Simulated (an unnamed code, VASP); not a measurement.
## NiCl2 (1T-NiCl2 monolayer) in two plane-wave programs

One calculation is typed for both programs; each brings its own data sets. How far apart do they land? Of the first pair: The structure shown is the start of the unnamed-code relaxation below; VASP solves that cell, so the two are compared at the walk's first step.

Program: the unnamed code. Level of theory: plane waves, with VASP 6.6.1 beside it; PBE with D3(BJ). Results are calculated unless marked as measured.

## 1. The starting structure

The cell holds 3 atoms: 2 Cl and 1 Ni. Its edges and angles: a = 3.500 Å, b = 3.500 Å, c = 34.629 Å, α = 90.0°, β = 90.0°, γ = 120.0°. Vacuum lies along c.

Structure file:

```cif
data_structure
_symmetry_space_group_name_H-M 'P 1'
_symmetry_Int_Tables_number 1
_cell_length_a 3.5000
_cell_length_b 3.5000
_cell_length_c 34.6289
_cell_angle_alpha 90.000
_cell_angle_beta 90.000
_cell_angle_gamma 120.000
_cell_volume 367.37
loop_
_atom_site_label
_atom_site_type_symbol
_atom_site_fract_x
_atom_site_fract_y
_atom_site_fract_z
_atom_site_occupancy
Cl1 Cl 0.66667 0.33333 0.47359 1
Cl2 Cl 0.33333 0.66667 0.52641 1
Ni3 Ni 0.00000 0.00000 0.50000 1
```

## 2. The unnamed code: relaxation, PBE with D3(BJ)

The unnamed code runs on its default PAW (the set named soft_2) files.

The two programs are compared at the cell with which this relaxation starts, whose forces are those of its first step.

input.yaml

```yaml
crystal:
  lattice:
    - [3.5, 0.0, 0.0]
    - [-1.75, 3.0310889132, 0.0]
    - [0.0, 0.0, 34.6288692311]
  atoms:
    - { symbol: Cl, position: [0.6666666667, 0.3333333333, 0.4735932869] }
    - { symbol: Ni, position: [0.0, 0.0, 0.5], spin: 2.0 }
    - { symbol: Cl, position: [0.3333333333, 0.6666666667, 0.5264067131] }
  periodic: [true, true, false]
magnetization:
  spin_polarized: true
kpoints:
  mp_grid: { grid: [12, 12, 1] }
hamiltonian:
  xc: pbe
  dispersion: d3bj
scf:
  occupations: { method: fermi_dirac, width: 0.05 }
  convergence: { dr2_threshold: 1.0e-09 }
relax:
  f_tol: 0.004
  max_steps: 90
  cell: {}
output:
  write_potential: true
  write_density: true
  volumetric_format: npy
```

Launch:

```bash
$ dft run input.yaml --threads 8 --pin off --max-ram 12288MiB --backend cpu --events-out ev --progress --plain --runs-dir out
```

Numbers of over 12 decimals in the logs are rounded to 6 here.

Log:

```text
Warning: relax.cell: scf.convergence.dr2_threshold = 1e-9 eV is looser than the 2.14404942963e-10 eV advised for a relaxation that steers and ends on the stress (1e-10 eV for each atom of the cell: 3, times the square of relax.cell.stress_2d_tol = 0.05 N/m over 11.8 Å (the atoms' height at the walk's start and 5 Å past either face), 4.227e-2 GPa, over a crystal's default 0.05). What an SCF threshold leaves in a stress goes as its square root, and in the free energy as the threshold itself, and one threshold admits the most on a small cell: [figures from the program's tests cut] Set scf.convergence.dr2_threshold to 2.14404942963e-10 eV or tighter. [rest of the remark cut]
Engine: dft, aarch64-unknown-linux-gnu
Pseudopotentials: kind: paw
Pseudopotential: Cl, paw, valence charge 7, recommended cutoff 420 eV (normal), Cl.paw
Pseudopotential: Ni, paw, valence charge 18, recommended cutoff 420 eV (normal), Ni.paw
Functional definition: PBE
  parameter kappa = 0.804
  parameter beta = 0.066725
  exchange = pbe_x(kappa = kappa, mu = beta*pi^2/3)
  correlation = pbe_c(beta = beta)
Crystal: 3 atoms, lattice volume = 367.371 Å³
Basis set: ecut = 420 eV, 7153 PW (Γ), exchange–correlation on 48×48×480 points (8 copies of the dense FFT grid, shifted against one another)
Bands: 21, of which v1, the nominal top of the filled ones, is band 16 counted from 1 (15 counted from 0)
Symmetry: 12 space group operations
Space group: P-3m1 (ITA 164), of the structure as read, at distance tolerance 7.2e-5 Å
Magnetic group: BNS 164.85 (UNI 1315), of the structure as read, at distance tolerance 7.2e-5 Å
k-points: 19 of 144
Non-local potential: Cl, projectors of the file, l = 0: 2, l = 1: 2, l = 2: 2
Non-local potential: Ni, projectors of the file, l = 0: 3, l = 1: 2, l = 2: 3, l = 3: 1
PAW form: soft (Blöchl's): semilocal exchange-correlation on the pseudo side does not see the compensation charge
PAW one-centre angular grid: Cl, 110 points (default); XC on 64 Gauss nodes
PAW one-centre angular grid: Ni, 590 points (default); XC on 64 Gauss nodes
Initial density: superposition of atomic densities (neutral atoms: chi_scale 0, normalization atom)
Starting moments: Σ|m| = 2 μB on 1 of 3 sites
Initial wavefunctions: pseudopotential atomic-orbital guess
Functional: x = pbe(κ = 0.804, μ = 0.219515), c = pbe(β = 0.066725)
iter 1 solved again at ethr=1.83e-3 eV; its pass at ethr=3.10e-3 eV (dr2=5.85e-1 eV) is discarded
SCF iter   1: F=—  HF=-7998.110691 eV  |F-HF|=—  |Δ(HF+E_count)|=         —  Δρ=1.85e-2 (↑8.45e-3 ↓1.85e-2)  dr2=5.77e-1  dr2_m=3.48e-1  M=2.000 μB ∫|m|=2.027 μB  β_m=0.30  ethr=1.83e-3  ⟨swp⟩=1.1  Hψ=7943  notcnv=0
Mixer restart at iter 1: flushing history
preconditioner: auto → Resta (q_TF=auto, 1.816 Å⁻¹)  ε∞=1.7  [insulator: Δε(μ)=0.776 eV  Ē_g=11.394 eV  σ=0.050 eV  W_gap=1.00  n_scr=20 (ndim 8)  ℏωp=9.5 eV  f_vac=0.837  D(μ)=0.00/eV (n_scr^D=0)  ε∞_Penn≈1.7  vacuum switching on, ρ_ref=9.4e-3 e/Å³]
spin=Collinear: Resta preconditioning applied to the charge; magnetization (m = ρ↑ − ρ↓) channel mixes plain (no charge-response kernel on spin).
SCF iter   2: F=—  HF=-7998.457034 eV  |F-HF|=—  |Δ(HF+E_count)|=   3.46e-1  Δρ=1.44e-2 (↑5.50e-3 ↓1.44e-2)  dr2=2.74e-1  dr2_m=2.18e-1  M=2.000 μB ∫|m|=2.028 μB  β_m=0.61  ethr=1.80e-3  ⟨swp⟩=3.0  Hψ=1158  notcnv=0
SCF iter   3: F=—  HF=-7999.660698 eV  |F-HF|=—  |Δ(HF+E_count)|=         —  Δρ=8.14e-3 (↑8.14e-3 ↓3.87e-3)  dr2=2.21e-1  dr2_m=3.49e-2  M=2.000 μB ∫|m|=2.043 μB  β_m=0.61  ethr=8.57e-4  ⟨swp⟩=5.5  Hψ=2541  notcnv=0  defer=1
SCF iter   4: F=—  HF=-7999.735721 eV  |F-HF|=—  |Δ(HF+E_count)|=   7.50e-2  Δρ=1.12e-2 (↑4.39e-3 ↓1.12e-2)  dr2=6.01e-1  dr2_m=4.37e-2  M=1.999 μB ∫|m|=2.046 μB  β_m=0.47  ethr=6.91e-4  ⟨swp⟩=3.4  Hψ=2275  notcnv=0
SCF iter   5: F=—  HF=-7999.635961 eV  |F-HF|=—  |Δ(HF+E_count)|=   9.98e-2  Δρ=2.22e-3 (↑2.22e-3 ↓1.32e-3)  dr2=2.54e-3  dr2_m=9.78e-3  M=2.000 μB ∫|m|=2.049 μB  β_m=0.59  ethr=6.91e-4  ⟨swp⟩=3.8  Hψ=2007  notcnv=0
SCF iter   6: F=—  HF=-7999.646300 eV  |F-HF|=—  |Δ(HF+E_count)|=   1.03e-2  Δρ=6.78e-4 (↑2.39e-4 ↓6.78e-4)  dr2=7.03e-4  dr2_m=6.25e-4  M=1.999 μB ∫|m|=2.054 μB  β_m=0.66  ethr=7.93e-6  ⟨swp⟩=3.5  Hψ=2304  notcnv=0
SCF iter   7: F=—  HF=-7999.646524 eV  |F-HF|=—  |Δ(HF+E_count)|=   2.25e-4  Δρ=1.43e-4 (↑1.43e-4 ↓1.00e-4)  dr2=1.19e-4  dr2_m=4.51e-6  M=1.999 μB ∫|m|=2.055 μB  β_m=0.76  ethr=2.20e-6  ⟨swp⟩=3.6  Hψ=1711  notcnv=0
[...]
iter 1 solved again at ethr=2.00e-6 eV; its pass at ethr=3.10e-3 eV (dr2=6.41e-4 eV) is discarded
SCF iter   1: F=—  HF=-8001.171360 eV  |F-HF|=—  |Δ(HF+E_count)|=         —  Δρ=1.94e-5 (↑6.09e-6 ↓1.94e-5)  dr2=1.71e-6  dr2_m=2.07e-7  M=2.000 μB ∫|m|=2.072 μB  β_m=0.65  ethr=2.00e-6  ⟨swp⟩=4.5  Hψ=9558  notcnv=0
eigensolver tolerance schedule: the retry pair's looser diagonalisation over-reported the residual by 372.73 of it (diagonalisation noise at 0.32 of the residual, at the tolerance the schedule requests for it); recorded, not acted on — ethr = c·dr2/N_el stays at c = 1.0e-1
preconditioner: auto → Resta (q_TF=auto, 1.825 Å⁻¹)  ε∞=1.8  [insulator: Δε(μ)=1.185 eV  Ē_g=10.734 eV  σ=0.050 eV  W_gap=1.00  n_scr=20 (ndim 8)  ℏωp=9.6 eV  f_vac=0.820  D(μ)=0.00/eV (n_scr^D=0)  ε∞_Penn≈1.8  vacuum switching on, ρ_ref=8.4e-3 e/Å³]
spin=Collinear: Resta preconditioning applied to the charge; magnetization (m = ρ↑ − ρ↓) channel mixes plain (no charge-response kernel on spin).
SCF iter   2: F=—  HF=-8001.171324 eV  |F-HF|=—  |Δ(HF+E_count)|=   3.66e-5  Δρ=3.14e-6 (↑3.14e-6 ↓2.96e-6)  dr2=1.03e-7  dr2_m=5.45e-9  M=2.000 μB ∫|m|=2.072 μB  β_m=0.54  ethr=5.36e-9  ⟨swp⟩=3.7  Hψ=1994  notcnv=0
SCF iter   3: F=—  HF=-8001.171324 eV  |F-HF|=—  |Δ(HF+E_count)|=   5.33e-7  Δρ=4.71e-6 (↑4.71e-6 ↓2.22e-6)  dr2=6.16e-8  dr2_m=1.01e-8  M=2.000 μB ∫|m|=2.072 μB  β_m=0.50  ethr=3.23e-10  ⟨swp⟩=3.0  Hψ=1680  notcnv=0
SCF iter   4: F=—  HF=-8001.171324 eV  |F-HF|=—  |Δ(HF+E_count)|=   6.97e-8  Δρ=4.34e-6 (↑7.22e-7 ↓4.34e-6)  dr2=5.98e-8  dr2_m=1.88e-8  M=2.000 μB ∫|m|=2.072 μB  β_m=0.50  ethr=1.92e-10  ⟨swp⟩=2.3  Hψ=1459  notcnv=0
SCF iter   5: F=—  HF=-8001.171324 eV  |F-HF|=—  |Δ(HF+E_count)|=   2.02e-7  Δρ=2.32e-6 (↑1.83e-6 ↓2.32e-6)  dr2=6.02e-9  dr2_m=1.26e-8  M=2.000 μB ∫|m|=2.072 μB  β_m=0.75  ethr=1.87e-10  ⟨swp⟩=3.2  Hψ=1602  notcnv=0
SCF iter   6: F=—  HF=-8001.171325 eV  |F-HF|=—  |Δ(HF+E_count)|=   1.03e-7  Δρ=1.13e-6 (↑4.56e-7 ↓1.13e-6)  dr2=1.17e-8  dr2_m=5.61e-10  M=2.000 μB ∫|m|=2.072 μB  β_m=0.72  ethr=1.88e-11  ⟨swp⟩=3.6  Hψ=1976  notcnv=0
SCF iter   7: F=—  HF=-8001.171325 eV  |F-HF|=—  |Δ(HF+E_count)|=   2.64e-8  Δρ=5.72e-7 (↑1.37e-7 ↓5.72e-7)  dr2=1.73e-9  dr2_m=1.90e-10  M=2.000 μB ∫|m|=2.072 μB  β_m=0.74  ethr=1.88e-11  ⟨swp⟩=3.0  Hψ=1529  notcnv=0
SCF iter   8: F=—  HF=-8001.171325 eV  |F-HF|=—  |Δ(HF+E_count)|=   4.78e-9  Δρ=4.46e-8 (↑2.58e-8 ↓4.46e-8)  dr2=5.77e-12  dr2_m=2.92e-12  M=2.000 μB ∫|m|=2.072 μB  β_m=0.87  ethr=5.42e-12  ⟨swp⟩=2.8  Hψ=1610  notcnv=0
SCF iter   9: F=-8001.171325 eV  HF=-8001.171325 eV  |F-HF|=3.18e-11  |Δ(HF+E_count)|=  5.60e-10  Δρ=4.21e-8 (↑4.34e-9 ↓4.21e-8)  dr2=6.50e-12  dr2_m=1.65e-12  M=2.000 μB ∫|m|=2.072 μB  ethr=1.00e-12  ⟨swp⟩=10.6  Hψ=5857  notcnv=0
SCF 7 converged in 9 iterations: F = -8001.171325 eV  dr2 = 6.50e-12
relax step   7: F+E_penalty+E_count = -8001.17132455 eV  Δ(F+E_penalty+E_count) = +2.889e-4 eV  max|allowed force component| = 3.302e-3 eV/Å  Δτ_max = 0.0000 Å  P = +0.030 N/m  Ω = 357.423 Å³  fix = [c, alpha, beta]  reactions: c +0.000 N/m  stress off target by 3.03e-2 N/m on what of the cell is left free  SCF on the basis re-selected at this cell (its energy is not comparable with the rows above)  (9 SCF iters)
basis re-selected at this cell: Δ(F+E_penalty+E_count) = +2.889e-4 eV, ΔP = +0.002 N/m vs the last step (what re-selecting the basis moved, of the pressure what is left beyond the Pulay correction that the steps carried, after the strain that the cell walked since its last selection, with what the two solves' SCF thresholds leave and, on support functions, any second-order correction that the steps lacked; it is no m [...]
WARN: The output density's exchange-correlation potential varies sharply where the density is thin. Do not read a vacuum level from v_tot or v_xc, or from such a field of the output density. On a cell that repeats whose density bears no net charge and no dipole along the vacuum's axis use v_es (v_loc + v_h of the components); under efield.dipole_correction with no amplitude use v_es + v_field, which holds any externa [...]
SCF converged after 9 iterations
Magnetization: 2.0000 μB (17.0000 up, 15.0000 down)
Absolute magnetization: 2.0708 μB (∫|ρ↑−ρ↓|, with the PAW one-centre terms)
Spin contamination: 0.0029 ħ² per cell (⟨S²⟩ above its minimum at these occupations)
Per-site moments (μB) at R_I (Å): [(0.210633, 0.985377), (1.474334, 0.985377), (0.210633, 0.985377)]
Free energy (F): -8001.171325 eV
Harris-Foulkes:  -8001.171325 eV  (|F-HF|=3.18e-11)
Internal energy: -8001.171324 eV  (E = F + TS)
E sigma→0 (E₀):  -8001.171324 eV
Entropy (-TS):   -0.000001 eV (-0.000 meV/atom)
Fermi energy:    -6.001868 eV
--- Per-component energies (eV) ---
  E_band       = -904.322855
  E_kinetic    = 599.275342
  E_local      = -72630.950748  (includes V_loc(G=0)·N_el)
  E_nonlocal   = 699.531643
  E_hartree    = 35651.126729
  E_xc         = -296.216673
  E_vxc        = -349.642638  (∫ρ·V_xc dr)
  E_paw        = -2952.067275  (= ΣΔE_a)
  E_vpaw       = -524.790259  (= ΣTr[D̂ρ^β])
  E_aug_tail   = 0.000686  (compensation charges beyond the density's cutoff)
  E_ewald      = 30928.676794
  E_disp       = -0.547822  (pairwise vdW)
  E_smearing   = -0.000001  (= −TS)
  E_closure    = -0.000000  (closes the sum)
  Σ components = -8001.171325   (vs F -8001.171325, Δ=0.00e0)
--- Forces (eV/Å), atoms counted from 1 ---
  atom   1  Cl     0.00000000     0.00000000     0.00330152
  atom   2  Ni     0.00000000     0.00000000     0.00000000
  atom   3  Cl     0.00000000    -0.00000000    -0.00330152
  max |Σ_I F_I| component: 8.67e-19 eV/Å
--- 2D stress c σ (N/m, compression-positive) ---
        0.030275       0.000000       0.000000
        0.000000       0.030275       0.000000
        0.000000       0.000000       0.000000
  P = ½ c Tr σ = 0.0303 N/m
--- Band table (eV; the first three rows and the last of 38) ---
  k-point 0 ↑: bands = [... 12 lower, -8.1699, -8.1699, -7.9044, -6.5501, -6.5501, -1.6764, -0.5185, -0.1650, ... 1 higher]
  k-point 1 ↑: bands = [... 12 lower, -8.2354, -8.0041, -7.7630, -6.7472, -6.5996, -1.4232, -0.3614, 0.0969, ... 1 higher]
  k-point 2 ↑: bands = [... 12 lower, -8.2768, -7.8483, -7.6797, -7.1295, -6.7021, -0.8260, -0.0661, 0.3235, ... 1 higher]
  k-point 18 ↓: bands = [... 12 lower, -7.2997, -7.0131, -7.0131, -5.2081, -5.2081, 0.0856, 2.1892, 2.1892, ... 1 higher]
  the weakly bound empty levels are not read free of the cell's end (no_gap_told)
--- Relaxed structure (6 steps of the walk, 6 accepted, 1 SCFs on fresh bases) ---
  F+E_penalty+E_count = -8001.17132455 eV   max|allowed force component| = 3.302e-3 eV/Å   (the final SCF, on the basis selected at the relaxed cell)
  cell:  # Å, volume = 357.4232 Å³
    - [3.452287, 0, 0]
    - [-1.726144, 2.989768, 0]
    - [0, 0, 34.6288692311]
  atoms:
    - { symbol: Cl, position: [0.666667, 0.333333, 0.461978] }
    - { symbol: Ni, position: [0, 0, 0.500000] }
    - { symbol: Cl, position: [0.333333, 0.666667, 0.538022] }
```

Wall time 17 s (8 threads of Arm Neoverse V2, shared host); peak memory 1 GiB.

The column dr2 measures how far the density is from self-consistency, as an energy; F and HF (Harris–Foulkes) agree once it is small.

(Continued in part 2 of 2.)

[Lines on the potential files, build, host, timing and source positions are cut from VASP's logs without a mark.]

[Logs are printed without paths, hosts, clocks, repeated set-up lines and the standing remarks that a program may print on its own settings, such as how far it seeks lower states.]

[Hosts, paths, dates, database ids (printed as entryN), source tags and the programs' standing remarks are cut or masked in the printed files.]

[VASP runs that did not converge can be left out without a line of their own.]
